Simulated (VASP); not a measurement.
Consider the following.

```
Al32HO48
1.0
    9.17585    -4.80660     0.00041
    9.17585     4.80660     0.00041
    6.65764     0.00000     7.93570
Al O H
32 48 1
Direct
  0.42605   0.42333   0.42272
  0.17600   0.17600   0.17600
  0.07400   0.07400   0.07400
  0.32400   0.32400   0.32400
  0.42600   0.42600   0.92600
  0.17600   0.17600   0.67600
  0.07400   0.07400   0.57400
  0.32517   0.31774   0.82638
  0.42600   0.92600   0.42600
  0.17600   0.67600   0.17600
  0.07400   0.57400   0.07400
  0.33265   0.82242   0.32124
  0.42600   0.92600   0.92600
  0.17462   0.67684   0.67649
  0.07400   0.57400   0.57400
  0.32400   0.82400   0.82400
  0.92600   0.42600   0.42600
  0.67600   0.17600   0.17600
  0.57400   0.07400   0.07400
  0.82198   0.32493   0.32012
  0.92600   0.42600   0.92600
  0.67875   0.17647   0.67091
  0.57400   0.07400   0.57400
  0.82400   0.32400   0.82400
  0.92600   0.92600   0.42600
  0.67345   0.66995   0.18072
  0.57400   0.57400   0.07400
  0.82400   0.82400   0.32400
  0.92600   0.92600   0.92600
  0.67600   0.67600   0.67600
  0.56764   0.57793   0.57253
  0.82400   0.82400   0.82400
  0.22200   0.02800   0.37500
  0.02800   0.37500   0.22200
  0.27800   0.47200   0.12500
  0.12500   0.27800   0.47200
  0.47200   0.12500   0.27800
  0.37500   0.22200   0.02800
  0.22200   0.02800   0.87500
  0.02800   0.37500   0.72200
  0.28095   0.47237   0.61940
  0.12500   0.27800   0.97200
  0.47200   0.12500   0.77800
  0.37500   0.22200   0.52800
  0.22200   0.52800   0.37500
  0.02800   0.87500   0.22200
  0.27800   0.97200   0.12500
  0.12500   0.77800   0.47200
  0.47128   0.61919   0.28370
  0.37500   0.72200   0.02800
  0.22200   0.52800   0.87500
  0.02800   0.87500   0.72200
  0.27800   0.97200   0.62500
  0.12500   0.77800   0.97200
  0.47200   0.62500   0.77800
  0.37060   0.71743   0.53397
  0.72200   0.02800   0.37500
  0.52800   0.37500   0.22200
  0.77800   0.47200   0.12500
  0.62998   0.27497   0.47114
  0.97200   0.12500   0.27800
  0.87500   0.22200   0.02800
  0.72200   0.02800   0.87500
  0.52834   0.37500   0.72091
  0.77800   0.47200   0.62500
  0.62500   0.27800   0.97200
  0.97200   0.12500   0.77800
  0.87500   0.22200   0.52800
  0.72254   0.53319   0.36914
  0.52800   0.87500   0.22200
  0.77800   0.97200   0.12500
  0.62500   0.77800   0.47200
  0.97200   0.62500   0.27800
  0.87500   0.72200   0.02800
  0.72200   0.52800   0.87500
  0.52800   0.87500   0.72200
  0.77800   0.97200   0.62500
  0.62500   0.77800   0.97200
  0.97200   0.62500   0.77800
  0.87500   0.72200   0.52800
  0.49742   0.50230   0.50175
```
Cell charge -2.

These are PBE GGA, VASP's PBE PAW potentials (set 64) (plane waves; VASP) values and carry that method's errors. Numerical set-up: PREC = Normal, LREAL = Auto, ISYM = 0, NELECT = 387.0, EDIFF = 1E-5, 400 eV cut-off, 1×1×1 Γ-centred mesh, Gaussian smearing of 0.050 eV, potentials Al O H. Starting moments (MAGMOM): 81*0.0123. The cell's moment is fixed (NUPDOWN = 1).

The cell is charged, with a uniform compensating background. The supercell is sampled at Γ alone, which is coarse: total energies, pressure and levels can be off, energies of defects by several tenths of an eV.

Q: The ions are relaxed. Which structure does the run end with?

A: 
```
Al32HO48
1.0
    9.17585    -4.80660     0.00041
    9.17585     4.80660     0.00041
    6.65764     0.00000     7.93570
Al O H
32 48 1
Direct
  0.43668   0.43641   0.43664
  0.17630   0.17605   0.17621
  0.07409   0.07385   0.07391
  0.32774   0.32753   0.32757
  0.42792   0.42575   0.92726
  0.17700   0.17658   0.67587
  0.07415   0.07522   0.57329
  0.32316   0.32174   0.82800
  0.42594   0.92718   0.42783
  0.17675   0.67576   0.17688
  0.07542   0.57321   0.07400
  0.32197   0.82792   0.32304
  0.42666   0.92566   0.92449
  0.17187   0.67662   0.67798
  0.07259   0.57193   0.57392
  0.32404   0.82283   0.82316
  0.92731   0.42777   0.42584
  0.67597   0.17683   0.17664
  0.57343   0.07393   0.07530
  0.82817   0.32294   0.32179
  0.92464   0.42640   0.92574
  0.67814   0.17166   0.67672
  0.57407   0.07243   0.57201
  0.82329   0.32386   0.82285
  0.92588   0.92443   0.42648
  0.67688   0.67788   0.17172
  0.57215   0.57383   0.07249
  0.82298   0.82307   0.32396
  0.92600   0.92575   0.92581
  0.67231   0.67210   0.67213
  0.56327   0.56307   0.56322
  0.82375   0.82353   0.82366
  0.22005   0.03210   0.37352
  0.03229   0.37341   0.21993
  0.28015   0.47155   0.12580
  0.12593   0.27997   0.47162
  0.47175   0.12574   0.28005
  0.37366   0.21981   0.03220
  0.22127   0.02875   0.87515
  0.02531   0.37419   0.72321
  0.26185   0.46873   0.63844
  0.12348   0.27811   0.97321
  0.47199   0.12433   0.77786
  0.37515   0.22203   0.53058
  0.22217   0.53053   0.37492
  0.02897   0.87507   0.22109
  0.27841   0.97305   0.12333
  0.12458   0.77778   0.47181
  0.46902   0.63825   0.26180
  0.37436   0.72314   0.02523
  0.22209   0.52786   0.87530
  0.02673   0.87638   0.72153
  0.27669   0.97449   0.62556
  0.12479   0.77858   0.97091
  0.46933   0.62472   0.77775
  0.36157   0.73782   0.53094
  0.72335   0.02515   0.37421
  0.53071   0.37486   0.22208
  0.77804   0.47173   0.12438
  0.63855   0.26169   0.46885
  0.97335   0.12324   0.27821
  0.87529   0.22102   0.02885
  0.72170   0.02651   0.87644
  0.53105   0.36133   0.73795
  0.77785   0.46917   0.62472
  0.62569   0.27646   0.97456
  0.97104   0.12457   0.77866
  0.87547   0.22189   0.52794
  0.73801   0.53080   0.36150
  0.52809   0.87518   0.22199
  0.77879   0.97085   0.12463
  0.62489   0.77768   0.46924
  0.97463   0.62550   0.27654
  0.87659   0.72143   0.02659
  0.71990   0.52807   0.87397
  0.52828   0.87390   0.71978
  0.78003   0.96747   0.62631
  0.62643   0.77976   0.96757
  0.96767   0.62623   0.77986
  0.87409   0.71970   0.52811
  0.49980   0.49971   0.50005
```
Cell charge -2. The cell ends with 1.00 μB, on the first 30 sites 0.01 0.01 0.01 0.01 0.01 0.01 0.01 0.01 0.01 0.01 0.01 0.01 0.01 0.01 0.01 0.01 0.01 0.01 0.01 0.01 0.01 0.01 0.01 0.01 0.01 0.01 0.01 0.01 0.01 0.01 μB.

Q: How much energy does the relaxation gain?

A: The energy (σ→0) changes by -29.2 meV/atom, in 18 ionic steps.

The cell is a supercell with a defect, built from Al2O3 (corundum): H_i, charge -2. The unpaired electron isn't bound to the hydrogen: it spreads over the whole cell in the host's conduction band, as the small, even site moments show. So this is not a true localised -2 state of the defect.
